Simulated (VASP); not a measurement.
These are PBE GGA, VASP's PBE PAW potentials (set 64) (plane waves; VASP) values and carry that method's errors.

A VASP calculation is set up with these files.

**POSCAR**
```
Gd
11.7609480
  0.3085481715   0.0000000000   0.0000000000
 -0.1542741282   0.2672106024   0.0000000000
  0.0000000000   0.0000000000   0.5000000000
Gd
2
Direct
  0.3269910000   0.6662300000   0.2511400000
  0.6730090000   0.3337700000   0.7488600000
```

**INCAR**
```
LREAL = F   ! projection in real space or not
LASPH = T
ISPIN = 2   ! spin-polarised
SIGMA = 0.1
ALGO = Normal   ! blocked Davidson
EDIFF = 1E-6
LORBIT = 11
SYSTEM = Gd
ISIF = 2
PREC = Accurate
LCHARG = F
NELM = 100   ! most electronic steps
ENCUT = 300   ! plane-wave cut-off (eV)
ISMEAR = 0   ! Gaussian
LWAVE = F
GGA = PE
LMAXMIX = 6
```

KPOINTS:
```
Automatic mesh
0
gamma
 7 7 4
```

POTCAR, in this order: Gd (PBE.64 set). Program: vasp_std. The INCAR's line for the spin-polarised start is left out here.

Output of the run:

File OSZICAR:
```
       N       E                     dE             d eps       ncg     rms          rms(c)
DAV:   1     0.240833457581E+03    0.24083E+03   -0.99115E+03 14178   0.226E+03
DAV:   2     0.276264502691E+02   -0.21321E+03   -0.19334E+03 13658   0.267E+02
DAV:   3    -0.110058711140E+02   -0.38632E+02   -0.37558E+02 14808   0.114E+02
DAV:   4    -0.185971252803E+02   -0.75913E+01   -0.75537E+01 22643   0.434E+01
DAV:   5    -0.189670402436E+02   -0.36991E+00   -0.36767E+00 17683   0.115E+01    0.552E+01
DAV:   6    -0.288627057725E+02   -0.98957E+01   -0.33931E+01 14680   0.946E+01    0.931E+01
DAV:   7    -0.239015775867E+02    0.49611E+01   -0.17579E+01 12938   0.395E+01    0.296E+01
DAV:   8    -0.231952191091E+02    0.70636E+00   -0.31766E+00 13382   0.265E+01    0.306E+01
DAV:   9    -0.392715126743E+02   -0.16076E+02   -0.66085E+01 13099   0.460E+01    0.114E+02
DAV:  10    -0.333965672186E+02    0.58749E+01   -0.19689E+00 17642   0.115E+01    0.955E+01
DAV:  11    -0.221751937834E+02    0.11221E+02   -0.20612E+01 13436   0.375E+01    0.180E+01
DAV:  12    -0.227405071793E+02   -0.56531E+00   -0.19745E+00 17522   0.102E+01    0.305E+01
DAV:  13    -0.231284176385E+02   -0.38791E+00   -0.11559E-01 19405   0.324E+00    0.252E+01
DAV:  14    -0.231312378005E+02   -0.28202E-02   -0.35693E-02 16915   0.175E+00    0.224E+01
DAV:  15    -0.231992396918E+02   -0.68002E-01   -0.63651E-02 15478   0.307E+00    0.169E+01
DAV:  16    -0.232625955303E+02   -0.63356E-01   -0.58522E-02 17422   0.268E+00    0.924E+00
DAV:  17    -0.232530817145E+02    0.95138E-02   -0.24052E-02 17249   0.151E+00    0.670E+00
DAV:  18    -0.232553411314E+02   -0.22594E-02   -0.54030E-03 20923   0.839E-01    0.526E+00
DAV:  19    -0.232603223016E+02   -0.49812E-02   -0.29517E-03 19680   0.783E-01    0.312E+00
DAV:  20    -0.232586965363E+02    0.16258E-02   -0.11463E-03 17791   0.394E-01    0.260E+00
DAV:  21    -0.232588012287E+02   -0.10469E-03   -0.21423E-04 20231   0.129E-01    0.228E+00
DAV:  22    -0.232560030559E+02    0.27982E-02   -0.11385E-03 14207   0.453E-01    0.178E+00
DAV:  23    -0.232542989943E+02    0.17041E-02   -0.20255E-03 15729   0.481E-01    0.180E+00
DAV:  24    -0.232539627540E+02    0.33624E-03   -0.57548E-04 18858   0.193E-01    0.149E+00
DAV:  25    -0.232539494537E+02    0.13300E-04   -0.13904E-04 20680   0.671E-02    0.141E+00
DAV:  26    -0.232539532376E+02   -0.37839E-05   -0.72748E-06 13822   0.212E-02    0.130E+00
DAV:  27    -0.232539584742E+02   -0.52366E-05   -0.34514E-06 12147   0.337E-02    0.991E-01
DAV:  28    -0.232539368707E+02    0.21604E-04   -0.56191E-06 14298   0.289E-02    0.508E-01
DAV:  29    -0.232539011323E+02    0.35738E-04   -0.37263E-05 14612   0.763E-02    0.294E-01
DAV:  30    -0.232538610057E+02    0.40127E-04   -0.47935E-05 15950   0.723E-02    0.181E-01
DAV:  31    -0.232538690081E+02   -0.80023E-05   -0.21454E-05 18458   0.517E-02    0.154E-01
DAV:  32    -0.232538759992E+02   -0.69912E-05   -0.99780E-06 16990   0.249E-02    0.115E-01
DAV:  33    -0.232538758381E+02    0.16119E-06   -0.28333E-06 12764   0.108E-02
   1 F= -.23253876E+02 E0= -.23243827E+02  d E =-.200974E-01  mag=    15.3190
```

OUTCAR:
```
------------------------ aborting loop because EDIFF is reached ----------------------------------------
  FORCE on cell =-STRESS in cart. coord.  units (eV):
  Direction    XX          YY          ZZ          XY          YZ          ZX
  --------------------------------------------------------------------------------------
  Total        0.4174537      0.4035260      0.0270963      0.0736560      0.0013628      0.0000709
  in kB        9.9734460      9.6406982      0.6473616      1.7597257      0.0325597      0.0016950
  external PRESSURE =       6.7538353 kB  Pullay stress =       0.0000000 kB
  volume of cell :       67.06
      direct lattice vectors                 reciprocal lattice vectors
     3.628819000  0.000000000  0.000000000     0.275571749  0.159101439  0.000000000
    -1.814410000  3.142650000  0.000000000     0.000000000  0.318202791  0.000000000
     0.000000000  0.000000000  5.880474000     0.000000000  0.000000000  0.170054319
 POSITION                                       TOTAL-FORCE (eV/Angst)
 -----------------------------------------------------------------------------------
     -0.02222      2.09373      1.47682         0.046173      0.004054     -0.032689
      1.83663      1.04892      4.40365        -0.046173     -0.004054      0.032689
 -----------------------------------------------------------------------------------
    total drift:                                0.000000     -0.000000      0.000000
  FREE ENERGIE OF THE ION-ELECTRON SYSTEM (eV)
  ---------------------------------------------------
  free  energy   TOTEN  =       -23.2538758381 eV

  energy  without entropy=      -23.2337784151  energy(sigma->0) =      -23.24382713

 total charge

# of ion       s       p       d       f       tot
--------------------------------------------------
    1        2.071   5.547   0.557   7.004  15.179
    2        2.071   5.547   0.557   7.004  15.179
--------------------------------------------------
tot          4.142  11.094   1.114  14.008  30.358

 magnetization (x)

# of ion       s       p       d       f       tot
--------------------------------------------------
    1        0.004  -0.038   0.230   6.808   7.003
    2        0.004  -0.038   0.230   6.808   7.003
--------------------------------------------------
tot          0.007  -0.075   0.459  13.615  14.006
```
(Selected blocks of OUTCAR.)

### OUTCAR
```
 val. band max:        2.8902749657   @ k =   0.2857   0.0000   0.0000

 cond. band min:       2.8966255606   @ k =   0.4286  -0.4286   0.2500


 Fermi energy:         2.8911528202

 spin component 1

 k-point     1 :       0.0000    0.0000    0.0000
  band No.  band energies     occupation
      1     -42.4224      1.00000
      2     -42.3619      1.00000
      3     -20.1436      1.00000
      4     -19.5607      1.00000
      5     -19.5497      1.00000
      6     -19.4673      1.00000
      7     -19.4652      1.00000
      8     -19.4608      1.00000
      9      -2.1838      1.00000
     10      -2.0833      1.00000
     11      -2.0573      1.00000
     12      -2.0446      1.00000
     13      -2.0193      1.00000
     14      -2.0153      1.00000
     15      -2.0132      1.00000
     16      -2.0113      1.00000
     17      -1.9975      1.00000
     18      -1.9938      1.00000
     19      -1.9919      1.00000
     20      -1.9631      1.00000
     21      -1.9604      1.00000
     22      -1.9315      1.00000
     23      -1.9273      1.00000
     24       0.4026      1.00000
     25       3.7519      0.00000
     26       4.2300      0.00000
     27       4.2354      0.00000
     28       4.2680      0.00000
     29       4.8011      0.00000

 k-point     2 :       0.1429   -0.0000    0.0000
  band No.  band energies     occupation
      1     -42.4126      1.00000
      2     -42.3576      1.00000
      3     -20.1008      1.00000
      4     -19.6549      1.00000
      5     -19.5808      1.00000
      6     -19.5601      1.00000
      7     -19.4853      1.00000
      8     -19.4787      1.00000
      9      -2.0773      1.00000
     10      -2.0578      1.00000
     11      -2.0434      1.00000
     12      -2.0307      1.00000
     13      -2.0256      1.00000
     14      -2.0162      1.00000
     15      -2.0054      1.00000
     16      -1.9902      1.00000
     17      -1.9867      1.00000
...
```

At this cut-off the stress carries a Pulay error, which pulls relaxed volumes low. The run has a spin-polarised start.

The structure comes from a computed database's Gd entry; how it stands against other phases isn't given here. The cell was not relaxed at this level, atoms are displaced from their ideal sites.
